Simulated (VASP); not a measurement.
# LuSb (CsCl type) (Pm-3m) in VASP: a series of runs

The runs below take LuSb (CsCl type) through single point, with LDA.

Program: VASP 6.6.1. These are calculated values, not measurements. Logs are shortened: lines on timing, memory, paths and dates and some standing lists are left out, and cuts for length are marked.

## 1. The cell of the first run

It takes space group Pm-3m (No. 221, cubic). The conventional cell has a = 3.272 Å, b = 3.272 Å, c = 3.272 Å, α = 90.00°, β = 90.00°, γ = 90.00°. Within 3.7 Å of Lu (site symmetry m-3m) lie 8 Sb at 2.83 Å and 6 Lu at 3.27 Å. Sb (site symmetry m-3m) has 8 Lu at 2.83 Å and 6 Sb at 3.27 Å within 3.7 Å.

## 2. Single point, LDA

Input file INCAR:

```
SYSTEM = LuSb
ALGO = Normal
EDIFF = 1E-7
ENCUT = 520
GGA = CA
ISIF = 2
ISMEAR = -1
LASPH = .TRUE.
LCHARG = .FALSE.
LREAL = .FALSE.
LWAVE = .FALSE.
NBANDS = 22
NELM = 100
PREC = Accurate
SIGMA = 0.1
```

Input file KPOINTS:

```
k-points
0
G
  12 12 12
  0 0 0
```

Input file POSCAR:

```
LuSb
1.0
    3.2721532026      0.0000000000      0.0000000000
    0.0000000000      3.2721532026      0.0000000000
    0.0000000000      0.0000000000      3.2721532026
Lu Sb
1 1
Direct
    0.0000000000      0.0000000000      0.0000000000
    0.5000000000      0.5000000000      0.5000000000
```

Potentials or basis: VASP PAW PBE potentials, release 64 (Lu, Sb).

On the command line:

```console
> cat potpaw_PBE.64/Lu/POTCAR potpaw_PBE.64/Sb/POTCAR > POTCAR
> mpirun -np 1 vasp_std > vasp.out
```

OUTCAR:

```text
SYSTEM = LuSb
   EDIFF = 1E-7
   ENCUT = 520
   GGA = CA
   ISIF = 2
   ISMEAR = -1
   LASPH = .TRUE.
   LREAL = .FALSE.
   NELM = 100
   PREC = Accurate

 ion  position               nearest neighbor table
   1  0.000  0.000  0.000-   2 2.83   2 2.83   2 2.83   2 2.83   2 2.83   2 2.83   2 2.83   2 2.83

   2  0.500  0.500  0.500-   1 2.83   1 2.83   1 2.83   1 2.83   1 2.83   1 2.83   1 2.83   1 2.83

  LATTYP: Found a simple cubic cell.
 ALAT       =     3.2721532026

  Lattice vectors:

 A1 = (   3.2721532026,   0.0000000000,   0.0000000000)
 A2 = (   0.0000000000,   3.2721532026,   0.0000000000)
 A3 = (   0.0000000000,   0.0000000000,   3.2721532026)

Analysis of symmetry for initial positions (statically):
=====================================================================
 Subroutine PRICEL returns:
 Original cell was already a primitive cell.

 Routine SETGRP: Setting up the symmetry group for a
 simple cubic supercell.

 Subroutine GETGRP returns: Found 48 space group operations
 (whereof 48 operations were pure point group operations)
 out of a pool of 48 trial point group operations.

The static configuration has the point symmetry O_h .

Analysis of symmetry for dynamics (positions and initial velocities):
=====================================================================
 Subroutine PRICEL returns:
 Original cell was already a primitive cell.

 Routine SETGRP: Setting up the symmetry group for a
 simple cubic supercell.

 Subroutine GETGRP returns: Found 48 space group operations
 (whereof 48 operations were pure point group operations)
 out of a pool of 48 trial point group operations.

The dynamic configuration has the point symmetry O_h .

 Subroutine INISYM returns: Found 48 space group operations
 (whereof 48 operations are pure point group operations),
 and found     1 'primitive' translations

----------------------------------------------------------------------------------------

                                     Primitive cell

  volume of cell :      35.0349

  direct lattice vectors                    reciprocal lattice vectors
     3.272153203  0.000000000  0.000000000     0.305609163  0.000000000  0.000000000
     0.000000000  3.272153203  0.000000000     0.000000000  0.305609163  0.000000000
     0.000000000  0.000000000  3.272153203     0.000000000  0.000000000  0.305609163

  length of vectors
     3.272153203  3.272153203  3.272153203     0.305609163  0.305609163  0.305609163

  position of ions in fractional coordinates (direct lattice)
     0.000000000  0.000000000  0.000000000
     0.500000000  0.500000000  0.500000000

  ion indices of the primitive-cell ions
   primitive index   ion index
                 1           1
                 2           2

----------------------------------------------------------------------------------------

 KPOINTS: k-points

Automatic generation of k-mesh.
 Grid dimensions read from file:
 generate k-points for:   12   12   12

 Generating k-lattice:

  Cartesian coordinates                     Fractional coordinates (reciprocal lattice)
     0.025467430  0.000000000  0.000000000     0.083333333  0.000000000  0.000000000
     0.000000000  0.025467430  0.000000000     0.000000000  0.083333333  0.000000000
     0.000000000  0.000000000  0.025467430     0.000000000  0.000000000  0.083333333

  Length of vectors
     0.025467430  0.025467430  0.025467430

  Shift w.r.t. Gamma in fractional coordinates (k-lattice)
     0.000000000  0.000000000  0.000000000

 Subroutine IBZKPT returns following result:
 ===========================================

 Found     84 irreducible k-points:

 Following reciprocal coordinates:
            Coordinates               Weight
  0.000000  0.000000  0.000000      1.000000
  0.083333  0.000000  0.000000      6.000000
  0.166667  0.000000  0.000000      6.000000
  0.250000  0.000000  0.000000      6.000000
  0.333333  0.000000  0.000000      6.000000
  0.416667  0.000000  0.000000      6.000000
[... 16 lines left out ...]
  0.333333  0.333333  0.000000     12.000000
  0.416667  0.333333  0.000000     24.000000
 [... further k-points ...]
   k-points           NKPTS =     84   k-points in BZ     NKDIM =     84   number of bands    NBANDS=     22
   number of dos      NEDOS =    301   number of ions     NIONS =      2
   total plane-waves  NPLWV =  13824
   dimension x,y,z NGX =    24 NGY =   24 NGZ =   24
   dimension x,y,z NGXF=    48 NGYF=   48 NGZF=   48
   ions per type =               1   1
   NGX,Y,Z   is equivalent  to a cutoff of  12.19, 12.19, 12.19 a.u.
   NGXF,Y,Z  is equivalent  to a cutoff of  24.39, 24.39, 24.39 a.u.
 SYSTEM =  LuSb
   PREC   = accura    normal or accurate (medium, high low for compatibility)
   ISTART =      0    job   : 0-new  1-cont  2-samecut
   ICHARG =      2    charge: 1-file 2-atom 10-const
   ISPIN  =      1    spin polarized calculation?
   LNONCOLLINEAR =      F non collinear calculations
   LSORBIT =      F    spin-orbit coupling
   LASPH  =      T    aspherical Exc in radial PAW
   ENCUT  =  520.0 eV  38.22 Ry    6.18 a.u.   6.08  6.08  6.08*2*pi/ulx,y,z
   NELM   =    100;   NELMIN=  2; NELMDL= -5     # of ELM steps
   EDIFF  = 0.1E-06   stopping-criterion for ELM
   LREAL  =      F    real-space projection
   EDIFFG = 0.1E-05   stopping-criterion for IOM
   NSW    =      0    number of steps for IOM
   IBRION =     -1    ionic relax: 0-MD 1-quasi-New 2-CG
   NFREE  =      0    steps in history (QN), initial steepest desc. (CG)
   ISIF   =      2    stress and relaxation
   ISYM   =      2    0-nonsym 1-usesym 2-fastsym
   POTIM  = 0.5000    time-step for ionic-motion
   TEBEG  =    0.0;   TEEND  =   0.0 temperature during run
   PSTRESS=    0.0 pullay stress
   NELECT =      30.0000    total number of electrons
   NUPDOWN=      -1.0000    fix difference up-down
   EMIN   =  10.00;   EMAX   =-10.00  energy-range for DOS
   EFERMI =   0.00;   METHOD = LEGACY
   ISMEAR =    -1;   SIGMA  =   0.10  broadening in eV -4-tet -1-fermi 0-gaus
   EFERMI_NEDOS =   21; number of points for ismear=-14 and -15
   IALGO  =     38    algorithm
   IMIX   =      4    mixing-type and parameters
     AMIX     =   0.40;   BMIX     =  1.00
     AMIX_MAG =   1.60;   BMIX_MAG =  1.00
  volume/ion in A,a.u.               =      17.52       118.21
  Fermi-wavevector in a.u.,A,eV,Ry     =   1.554587  2.937743 32.881742  2.416740
  Thomas-Fermi vector in A             =   2.658651
   LORBIT       =      0    0 simple, 1 ext, 2 COOP (PROOUT), +10 PAW based schemes
   GGA     = CA    functional components
   LHFCALC =     F    Hartree Fock is set to
   AEXX    =    0.0000 exact exchange contribution
   IVDW    =     0    specifies the selected vdW correction
   LEPSILON=     F    determine dielectric tensor
   LRPA    =     F    only Hartree local field effects (RPA)
 non-spin polarized calculation
  energy-cutoff  :      520.00
  volume of cell :       35.03
 maximum number of plane-waves:       968
   NGX = 13   NGY = 13   NGZ = 13

 number of electron      30.0000016 magnetization

 Free energy of the ion-electron system (eV)
  ---------------------------------------------------
  ext. energy  EPLUGINS =         0.00000000
  ---------------------------------------------------
  free energy    TOTEN  =        -9.96159889 eV

  energy without entropy =       -9.89982055  energy(sigma->0) =       -9.93070972

 E-fermi :   9.4064     XC(G=0): -13.0642

 val. band max:        9.3809137207   @ k =   0.2500   0.0833   0.0000
 cond. band min:       9.4116282706   @ k =   0.4167   0.1667   0.0833
 fundamental gap:      0.0307145499
 Fermi energy:         9.4064080426

 k-point     1 :       0.0000    0.0000    0.0000
  band No.  band energies     occupation
      1     -45.9103      2.00000
      2     -16.7623      2.00000
      3     -16.7623      2.00000
      4     -16.7623      2.00000
      5      -4.0235      2.00000
      6       4.7238      2.00000
[... 14 lines left out ...]
     21      16.8633      0.00000
     22      20.9115      0.00000

 k-point     2 :       0.0833    0.0000    0.0000
  band No.  band energies     occupation
      1     -45.9086      2.00000
      2     -16.8075      2.00000
      3     -16.7572      2.00000
      4     -16.7572      2.00000
      5      -3.8874      2.00000
      6       4.7128      2.00000
[... 14 lines left out ...]
     21      17.3766      0.00000
     22      19.9500      0.00000

 k-point     3 :       0.1667    0.0000    0.0000
  band No.  band energies     occupation
      1     -45.9040      2.00000
      2     -16.9285      2.00000
      3     -16.7431      2.00000
      4     -16.7431      2.00000
      5      -3.4926      2.00000
      6       4.6757      2.00000
[... 14 lines left out ...]
     21      18.3332      0.00000
     22      18.5288      0.00000

 k-point     4 :       0.2500    0.0000    0.0000
  band No.  band energies     occupation
      1     -45.8976      2.00000
      2     -17.0884      2.00000
      3     -16.7239      2.00000
      4     -16.7239      2.00000
      5      -2.8747      2.00000
      6       4.5360      2.00000
[... 14 lines left out ...]
     21      17.2434      0.00000
     22      18.9719      0.00000

 k-point     5 :       0.3333    0.0000    0.0000
  band No.  band energies     occupation
      1     -45.8913      2.00000
      2     -17.2426      2.00000
      3     -16.7045      2.00000
      4     -16.7045      2.00000
      5      -2.0896      2.00000
      6       3.6141      2.00000
[... 417 lines left out ...]
 k-point    22 :       0.5000    0.2500    0.0000
  band No.  band energies     occupation
      1     -45.8722      2.00000
      2     -17.3230      2.00000
      3     -16.9773      2.00000
      4     -16.6655      2.00000
      5      -0.7311      2.00000
      6       3.0942      2.00000
[... 14 lines left out ...]
     21      16.8737      0.00000
     22      17.6919      0.00000

 k-point    23 :       0.3333    0.3333    0.0000
  band No.  band energies     occupation
      1     -45.8723      2.00000
      2     -17.1649      2.00000
      3     -17.1328      2.00000
      4     -16.6680      2.00000
      5      -1.1038      2.00000
      6       4.1937      2.00000
[... 14 lines left out ...]
     21      17.2447      0.00000
     22      20.3334      0.00000

 k-point    24 :       0.4167    0.3333    0.0000
  band No.  band energies     occupation
      1     -45.8676      2.00000
      2     -17.2519      2.00000
      3     -17.1250      2.00000
      4     -16.6590      2.00000
      5      -0.8146      2.00000
      6       4.0136      2.00000
[... 14 lines left out ...]
     21      16.7421      0.00000
     22      19.5204      0.00000

 [... further k-points ...]
[... 5 lines left out ...]
  --------------------------------------------------------------------------------------
  -------------------------------------------------------------------------------------
  Total       10.1527054     10.1527054     10.1527054     -0.0000000     -0.0000000      0.0000000
  in kB      464.2922968    464.2922968    464.2922968     -0.0000000     -0.0000000      0.0000000
  external PRESSURE =     464.2922968 kB  Pullay stress =       0.0000000 kB

 VOLUME and BASIS-vectors are now :
 -----------------------------------------------------------------------------
  energy-cutoff  :      520.00
  volume of cell :       35.03
      direct lattice vectors                 reciprocal lattice vectors
     3.272153203  0.000000000  0.000000000     0.305609163  0.000000000  0.000000000
     0.000000000  3.272153203  0.000000000     0.000000000  0.305609163  0.000000000
     0.000000000  0.000000000  3.272153203     0.000000000  0.000000000  0.305609163

 POSITION                                       TOTAL-FORCE (eV/Angst)
 -----------------------------------------------------------------------------------
      0.00000      0.00000      0.00000         0.000000      0.000000      0.000000
      1.63608      1.63608      1.63608         0.000000      0.000000      0.000000
 -----------------------------------------------------------------------------------
    total drift:                                0.000000      0.000000      0.000000

  FREE ENERGIE OF THE ION-ELECTRON SYSTEM (eV)
  ---------------------------------------------------
  free  energy   TOTEN  =        -9.9615988909 eV

  energy  without entropy=       -9.8998205471  energy(sigma->0) =       -9.93070972
```

It took 24 s on 1 thread of Intel Xeon Platinum 8488C (Sapphire Rapids), shared host; peak memory 0.18 GiB.

Results:

```
Free energy            : -9.9616 eV
Pressure               : 46.4 GPa
Band gap on the k mesh : zero (bands 15 and 16 overlap by 2.09 eV)
```

Levels at points of the mesh, in eV from the Fermi level:
| k point | band 12 | band 13 | band 14 | band 15 | band 16 | band 17 | band 18 | band 19 |
| --- | --- | --- | --- | --- | --- | --- | --- | --- |
| (0.00, 0.00, 0.00) | -4.63 | -1.53 | -1.53 | 1.48 | 1.48 | 1.48 | 5.00 | 5.00 |
| (0.50, 0.00, 0.00) | -4.57 | -4.57 | -0.94 | -0.94 | -0.52 | 5.17 | 5.88 | 6.89 |
| (0.50, 0.50, 0.00) | -4.57 | -3.72 | -3.72 | -1.69 | 2.34 | 2.34 | 3.84 | 5.86 |
| (0.50, 0.50, 0.50) | -4.60 | -4.60 | -4.60 | -4.23 | 4.38 | 4.38 | 4.38 | 7.91 |

Caveat: the PAW data sets were made with another functional, which shifts forces and pressure a little; spin-orbit coupling is left out, which moves the levels of the heavy elements.

## 3. Single point, LDA

Input file INCAR:

```
PREC     = Accurate       # precision mode
ENCUT    = 520            # plane-wave cutoff, eV
EDIFF    = 1E-6           # SCF threshold, eV
ISMEAR   = -1             # smearing method
SIGMA    = 0.1            # smearing width, eV
LREAL    = F              # projectors in reciprocal space
LASPH    = T              # aspherical terms in the spheres
NELM     = 60             # most SCF steps
ALGO     = Normal         # electronic algorithm
ISIF     = 2              # what is computed and relaxed
LWAVE    = F              # write WAVECAR
LCHARG   = F              # write CHGCAR
GGA      = CA             # functional
NBANDS   = 22             # bands
```

Input file KPOINTS:

```
regular mesh
0
Gamma
  12 12 12
```

POSCAR is that of step 2.

Potentials or basis: VASP PAW PBE potentials, release 64 (Lu, Sb).

On the command line:

```console
> cat potpaw_PBE.64/Lu/POTCAR potpaw_PBE.64/Sb/POTCAR > POTCAR
> mpirun -np 1 vasp_std > vasp.out
```

Wall time 22 s (1 thread of Intel Xeon Platinum 8488C (Sapphire Rapids), shared host); peak memory 0.19 GiB.

Results (log left out):

| Item | Value |
| --- | --- |
| Free energy | -9.9616 eV |
| Pressure | 46.6 GPa |
| Band gap on the k mesh | zero (bands 15 and 16 overlap by 2.09 eV) |

Levels at points of the mesh, in eV from the Fermi level:
| k point | band 13 | band 14 | band 15 | band 16 | band 17 | band 18 |
| --- | --- | --- | --- | --- | --- | --- |
| (0.00, 0.00, 0.00) | -1.53 | -1.53 | 1.48 | 1.48 | 1.48 | 5.00 |
| (0.50, 0.00, 0.00) | -4.57 | -0.94 | -0.94 | -0.52 | 5.16 | 5.88 |
| (0.50, 0.50, 0.00) | -3.72 | -3.72 | -1.69 | 2.34 | 2.34 | 3.84 |
| (0.50, 0.50, 0.50) | -4.60 | -4.60 | -4.23 | 4.38 | 4.38 | 4.38 |

Caveat: the PAW data sets were made with another functional, which shifts forces and pressure a little; spin-orbit coupling is left out, which moves the levels of the heavy elements.
